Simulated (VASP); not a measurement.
Consider the following.

```xyz
65
Lattice="10.9371 0.0000 0.0000 0.0000 10.9371 0.0000 0.0000 0.0000 10.9371" Properties=species:S:1:pos:R:3 pbc="T T T"
Si     5.4685     0.0000     0.0000
Si     6.8357     1.3671     1.3671
Si     8.2028     2.7343     0.0000
Si     9.5699     4.1014     1.3671
Si     8.2028     0.0000     2.7343
Si     9.5699     1.3671     4.1014
Si     0.0000     0.0000     0.0000
Si     1.3671     1.3671     1.3671
Si     2.7343     2.7343     0.0000
Si     4.0901     4.0848     1.3685
Si     5.4685     5.4685     0.0000
Si     6.8357     6.8357     1.3671
Si     8.2028     8.2028     0.0000
Si     9.5699     9.5699     1.3671
Si     2.7343     0.0000     2.7343
Si     4.0587     1.3200     4.0664
Si     5.4441     2.6909     2.7773
Si     6.8404     4.1485     4.1414
Si     8.2028     5.4685     2.7343
Si     9.5699     6.8357     4.1014
Si     5.4685     0.0000     5.4685
Si     6.8357     1.3671     6.8357
Si     8.2028     2.7343     5.4685
Si     9.5699     4.1014     6.8357
Si     8.2028     0.0000     8.2028
Si     9.5699     1.3671     9.5699
Si     0.0000     5.4685     0.0000
Si     1.3671     6.8357     1.3671
Si     2.7343     8.2028     0.0000
Si     4.1014     9.5699     1.3671
Si     0.0000     2.7343     2.7343
Si     1.3790     4.0778     4.1190
Si     2.7030     5.4911     2.7461
Si     4.1121     6.8549     4.1055
Si     5.4685     8.2028     2.7343
Si     6.8357     9.5699     4.1014
Si     0.0000     0.0000     5.4685
Si     1.3671     1.3671     6.8357
Si     2.7743     2.7262     5.4738
Si     4.1136     4.1486     6.8524
Si     5.4632     5.4408     5.5074
Si     6.8357     6.8357     6.8357
Si     8.2028     8.2028     5.4685
Si     9.5699     9.5699     6.8357
Si     2.7343     0.0000     8.2028
Si     4.1014     1.3671     9.5699
Si     5.4685     2.7343     8.2028
Si     6.8357     4.1014     9.5699
Si     8.2028     5.4685     8.2028
Si     9.5699     6.8357     9.5699
Si     0.0000     8.2028     2.7343
Si     1.3671     9.5699     4.1014
Si     0.0000     5.4685     5.4685
Si     1.3671     6.8357     6.8357
Si     2.7343     8.2028     5.4685
Si     4.1014     9.5699     6.8357
Si     0.0000     2.7343     8.2028
Si     1.3671     4.1014     9.5699
Si     2.7343     5.4685     8.2028
Si     4.1014     6.8357     9.5699
Si     5.4685     8.2028     8.2028
Si     6.8357     9.5699     9.5699
Si     0.0000     8.2028     8.2028
Si     1.3671     9.5699     9.5699
Li     4.1137     4.1293     4.1058
```
Cell charge -2.

These are PBE GGA, VASP's PBE PAW potentials (set 64) (plane waves; VASP) values and carry that method's errors. Settings: PREC = Normal, LREAL = Auto, ISYM = 0, NELECT = 259.0, EDIFF = 1E-5, 400 eV cut-off, 1×1×1 Γ-centred mesh, Gaussian smearing of 0.050 eV, potentials Si Li. Starting moments (MAGMOM): 65*0.0154. The cell's moment is fixed (NUPDOWN = 1).

The cell is charged, with a uniform compensating background. Interstitial lithium is a shallow donor in silicon, so at charge -2 the extra electrons fill conduction-band states of the host and not a level bound to the defect. The atoms near the lithium start with small random displacements, and the lattice is held fixed. The supercell is sampled at Γ alone, which is coarse: total energies, pressure and levels can be off, energies of defects by several tenths of an eV.

Question: The ions are relaxed. Predict the relaxed structure.

Answer: 
```xyz
65
Lattice="10.9371 0.0000 0.0000 0.0000 10.9371 0.0000 0.0000 0.0000 10.9371" Properties=species:S:1:pos:R:3 pbc="T T T"
Si     5.4623    10.9358    10.9345
Si     6.8703     1.3325     1.3409
Si     8.2111     2.7358    10.9355
Si     9.5655     4.1053     1.3781
Si     8.2089    10.9351     2.7375
Si     9.5658     1.3661     4.0977
Si    10.9333     0.0027    10.9360
Si     1.3648     1.3617     1.3662
Si     2.7310     2.7263     0.0046
Si     4.0952     4.1040     1.3677
Si     5.4708     5.4728     0.0088
Si     6.8397     6.8320     1.3693
Si     8.2024     8.1997     0.0012
Si     9.5648     9.5746     1.3687
Si     2.7222    10.9357     2.7220
Si     4.0932     1.3380     4.0969
Si     5.5074     2.6795     2.7003
Si     6.8511     4.1086     4.1058
Si     8.1997     5.4755     2.7291
Si     9.5656     6.8239     4.0978
Si     5.4734    10.9367     5.4774
Si     6.8397     1.3600     6.8404
Si     8.2040     2.7254     5.4773
Si     9.5668     4.1050     6.8394
Si     8.2013     0.0034     8.1998
Si     9.5637     1.3609     9.5646
Si    10.9276     5.4664    10.9353
Si     1.3373     6.8636     1.3392
Si     2.7401     8.2036    10.9328
Si     4.0987     9.5724     1.3728
Si     0.0015     2.7268     2.7310
Si     1.3626     4.1022     4.1043
Si     2.6867     5.5183     2.6926
Si     4.0962     6.8465     4.0987
Si     5.4739     8.1986     2.7282
Si     6.8389     9.5730     4.0980
Si    10.9293    10.9360     5.4656
Si     1.3385     1.3301     6.8737
Si     2.7028     2.6817     5.5194
Si     4.1002     4.1098     6.8631
Si     5.5126     5.5217     5.5258
Si     6.8778     6.8709     6.8784
Si     8.2153     8.2073     5.4641
Si     9.5676     9.5780     6.8406
Si     2.7394    10.9343     8.2091
Si     4.0981     1.3657     9.5679
Si     5.4754     2.7244     8.2048
Si     6.8371     4.1052     9.5717
Si     8.2111     5.4661     8.2118
Si     9.5676     6.8338     9.5671
Si    10.9272     8.2034     2.7382
Si     1.3696     9.5721     4.0993
Si     0.0010     5.4747     5.4778
Si     1.3675     6.8353     6.8403
Si     2.7293     8.2008     5.4772
Si     4.0975     9.5731     6.8407
Si    10.9306     2.7352     8.2096
Si     1.3721     4.1051     9.5699
Si     2.7246     5.4806     8.2046
Si     4.0982     6.8252     9.5694
Si     5.4622     8.2070     8.2137
Si     6.8401     9.5779     9.5686
Si    10.9358     8.2013     8.2009
Si     1.3689     9.5734     9.5666
Li     4.1037     4.1210     4.1029
```
Cell charge -2. The cell ends with 1.00 μB, on the first 30 sites 0.00 0.01 0.00 0.00 0.00 0.00 0.00 0.01 0.00 0.00 0.00 0.01 0.00 0.00 0.00 0.00 0.01 0.00 0.00 0.00 0.00 0.01 0.00 0.00 0.00 0.00 0.00 0.00 0.01 0.00 μB.

Question: How much energy does the relaxation gain?

Answer: The energy (σ→0) changes by -4.3 meV/atom, in 8 ionic steps. This is counted from the randomly displaced start, so it includes undoing those displacements and isn't the defect's own relaxation energy.

The cell is a supercell with a defect, built from Si (diamond): Li_i, charge -2.
